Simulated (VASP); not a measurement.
Given:

```xyz
6
Lattice="3.7561 0.0000 0.0000 0.0000 11.1261 0.0000 0.0000 0.0000 3.4114" Properties=species:S:1:pos:R:3 pbc="T T T"
Pt     3.7561     0.0000     1.7057
Pt     1.8780     5.5631     3.4114
Cl     3.3416     9.6499     0.0000
Cl     0.4144     1.4762     3.4114
Cl     1.4636     7.0393     1.7057
Cl     2.2925     4.0868     1.7057
```

Level of theory: PBEsol GGA, VASP's PBE PAW potentials (set 64) (plane waves; VASP 6.6.1). Settings: 400 eV cut-off, 13×5×15 Γ-centred mesh, Gaussian smearing of 0.010 eV, potentials Pt Cl.

Without a dispersion term in the relaxation, distances and binding between the weakly bound layers, chains or molecules are unreliable, and so is what depends on them.

Problem. Give the direction-averaged independent-particle dielectric function (no local fields, no excitons; a broadening of 0.1 eV leaves a tail below the gap, and fine structure carries the noise of the k-mesh).

Solution. 
| ħω (eV) | ε₁ | ε₂ |
|---|---|---|
| 0.00 | 5.68 | 0.00 |
| 0.20 | 5.69 | 0.01 |
| 0.40 | 5.72 | 0.02 |
| 0.70 | 5.81 | 0.04 |
| 0.90 | 5.91 | 0.06 |
| 1.10 | 6.06 | 0.10 |
| 1.40 | 6.48 | 0.29 |
| 1.60 | 6.75 | 0.75 |
| 1.90 | 6.38 | 1.71 |
| 2.10 | 5.85 | 1.87 |
| 2.30 | 5.38 | 1.42 |
| 2.60 | 5.39 | 1.09 |
| 2.80 | 5.66 | 0.90 |
| 3.10 | 6.02 | 0.93 |
| 3.30 | 6.22 | 0.70 |
| 3.50 | 6.90 | 0.59 |
| 3.80 | 8.17 | 1.18 |
| 4.00 | 9.31 | 2.02 |
| 4.20 | 10.84 | 4.44 |
| 4.50 | 5.92 | 8.19 |
| 4.70 | 4.58 | 6.31 |
| 5.00 | 4.46 | 5.91 |
| 5.20 | 3.60 | 5.76 |
| 5.40 | 3.10 | 5.73 |
| 5.70 | 2.83 | 4.40 |
| 5.90 | 2.83 | 4.46 |
| 6.20 | 4.21 | 4.47 |
| 6.40 | 3.27 | 6.72 |
| 6.60 | 0.79 | 5.67 |
| 6.90 | 1.03 | 3.65 |
| 7.10 | 1.54 | 3.38 |
| 7.40 | 1.93 | 3.64 |
ε₂ peaks at 4.4 eV (height 8.3), 6.4 eV (height 6.7); ε₁(0) averages 5.68, so the electronic refractive index below the gap tends to √5.68 = 2.38.

The structure comes from a computed database's PtCl2 entry (Pnnm); how it stands against other phases isn't given here. It was relaxed first.
